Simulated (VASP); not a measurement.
Level of theory: PBEsol GGA, VASP's PBE PAW potentials (set 64) (plane waves; VASP 6.6.1).

A VASP calculation is set up with these files.

KPOINTS:
```
Regular mesh
0
G
 6 6 6
0 0 0
```

INCAR:
```
SYSTEM=SiS2
PREC=Accurate; ENCUT=300; LREAL=F
LASPH=T
EDIFF=1E-6; NELM=100; ALGO=Normal
ISMEAR=-1; SIGMA=0.02
GGA=PS
ISIF=2
LWAVE=F; LCHARG=F
```

### POSCAR
```
SiS2
1
   -2.9402330000     5.0224080000     2.8376100000
    2.9402330000    -5.0224080000     2.8376100000
    2.9402330000     5.0224080000    -2.8376100000
Si S
2 4
Direct
  0.7500000000   0.7500000000   0.0000000000
  0.2500000000   0.2500000000   0.0000000000
  0.8847500000   0.7985600000   0.6833100000
  0.1152500000   0.2014400000   0.3166900000
  0.6152500000   0.2985600000   0.9138100000
  0.3847500000   0.7014400000   0.0861900000
```

POTCAR, in this order: Si S (PBE.64 set). Program: vasp_std.

Output of the run:

File OSZICAR:
```
       N       E                     dE             d eps       ncg     rms          rms(c)
DAV:   1     0.127173230333E+03    0.12717E+03   -0.95033E+03  1840   0.847E+02
DAV:   2    -0.230302745636E+02   -0.15020E+03   -0.14500E+03  2660   0.184E+02
DAV:   3    -0.335338700159E+02   -0.10504E+02   -0.10447E+02  2204   0.573E+01
DAV:   4    -0.337806129222E+02   -0.24674E+00   -0.24621E+00  2452   0.998E+00
DAV:   5    -0.337865160014E+02   -0.59031E-02   -0.59014E-02  2216   0.150E+00    0.164E+01
DAV:   6    -0.330047467421E+02    0.78177E+00   -0.12759E+00  2164   0.537E+00    0.952E+00
DAV:   7    -0.328772817360E+02    0.12747E+00   -0.85658E-01  2052   0.450E+00    0.230E+00
DAV:   8    -0.328741145819E+02    0.31672E-02   -0.97277E-02  2120   0.175E+00    0.811E-01
DAV:   9    -0.328742765127E+02   -0.16193E-03   -0.37929E-03  2216   0.392E-01    0.343E-01
DAV:  10    -0.328743724204E+02   -0.95908E-04   -0.10652E-03  2148   0.183E-01    0.128E-01
DAV:  11    -0.328744436690E+02   -0.71249E-04   -0.14019E-04  2128   0.803E-02    0.661E-02
DAV:  12    -0.328744483541E+02   -0.46851E-05   -0.16149E-05  2364   0.211E-02    0.230E-02
DAV:  13    -0.328744591469E+02   -0.10793E-04   -0.15984E-05  2112   0.231E-02    0.205E-02
DAV:  14    -0.328744589482E+02    0.19870E-06   -0.58364E-07  1412   0.527E-03
   1 F= -.32874459E+02 E0= -.32874459E+02  d E =-.183932E-10
```

### OUTCAR
```
------------------------ aborting loop because EDIFF is reached ----------------------------------------
  FORCE on cell =-STRESS in cart. coord.  units (eV):
  Direction    XX          YY          ZZ          XY          YZ          ZX
  --------------------------------------------------------------------------------------
  Total       -3.1489258     -3.0593119     -5.1735379      0.0000000      0.0000000      0.0000000
  in kB      -30.1000051    -29.2434026    -49.4529017      0.0000000      0.0000000      0.0000000
  external PRESSURE =     -36.2654364 kB  Pullay stress =       0.0000000 kB
  volume of cell :      167.61
      direct lattice vectors                 reciprocal lattice vectors
    -2.940233000  5.022408000  2.837610000     0.000000000  0.099553840  0.176204623
     2.940233000 -5.022408000  2.837610000     0.170054550  0.000000000  0.176204623
     2.940233000  5.022408000 -2.837610000     0.170054550  0.099553840  0.000000000
 POSITION                                       TOTAL-FORCE (eV/Angst)
 -----------------------------------------------------------------------------------
      0.00000      0.00000      4.25642         0.000000     -0.000000     -0.000000
      0.00000      0.00000      1.41881        -0.000000     -0.000000     -0.000000
      1.75567      3.86474      2.83761         0.577624      0.545107     -0.000000
      1.18456      1.15767      0.00000        -0.577624     -0.545107      0.000000
      1.75567      6.18007      0.00000         0.577624     -0.545107     -0.000000
      1.18456     -1.15767      2.83761        -0.577624      0.545107      0.000000
 -----------------------------------------------------------------------------------
    total drift:                               -0.000000     -0.000000     -0.000000
  FREE ENERGIE OF THE ION-ELECTRON SYSTEM (eV)
  ---------------------------------------------------
  free  energy   TOTEN  =       -32.8744589482 eV

  energy  without entropy=      -32.8744589482  energy(sigma->0) =      -32.87445895
```
(Selected blocks of OUTCAR.)

### OUTCAR
```
 val. band max:        1.0812213838   @ k =  -0.3333   0.3333   0.1667

 cond. band min:       3.8477817062   @ k =   0.5000  -0.3333   0.3333


 Fermi energy:         1.5043738971

 k-point     1 :       0.0000    0.0000    0.0000
  band No.  band energies     occupation
      1     -13.0593      2.00000
      2     -11.1575      2.00000
      3     -10.6597      2.00000
      4     -10.5644      2.00000
      5      -6.2845      2.00000
      6      -4.7022      2.00000
      7      -3.4876      2.00000
      8      -2.5908      2.00000
      9      -2.4859      2.00000
     10      -1.5350      2.00000
     11      -1.5059      2.00000
     12      -0.5987      2.00000
     13      -0.5186      2.00000
     14       0.2578      2.00000
     15       0.3384      2.00000
     16       0.7341      2.00000
     17       4.6257      0.00000
     18       4.7527      0.00000
     19       4.8330      0.00000
     20       6.2808      0.00000

 k-point     2 :       0.1667    0.0000    0.0000
  band No.  band energies     occupation
      1     -12.9637      2.00000
      2     -11.3391      2.00000
      3     -10.6652      2.00000
      4     -10.5829      2.00000
      5      -6.0621      2.00000
      6      -4.6760      2.00000
      7      -3.3485      2.00000
      8      -2.8215      2.00000
      9      -2.6920      2.00000
     10      -1.2454      2.00000
     11      -1.1442      2.00000
     12      -0.9395      2.00000
     13      -0.5200      2.00000
     14       0.2333      2.00000
     15       0.2866      2.00000
     16       0.6110      2.00000
     17       4.6198      0.00000
     18       4.9480      0.00000
     19       5.0453      0.00000
     20       6.0835      0.00000

 k-point     3 :       0.3333    0.0000    0.0000
  band No.  band energies     occupation
      1     -12.6877      2.00000
      2     -11.7723      2.00000
      3     -10.6715      2.00000
      4     -10.6242      2.00000
      5      -5.5249      2.00000
...
```

The structure comes from a computed database's SiS2 entry; how it stands against other phases isn't given here. The cell was not relaxed at this level. The run is one of a series of settings (GGA = PS against the base run), some of them coarse on purpose.
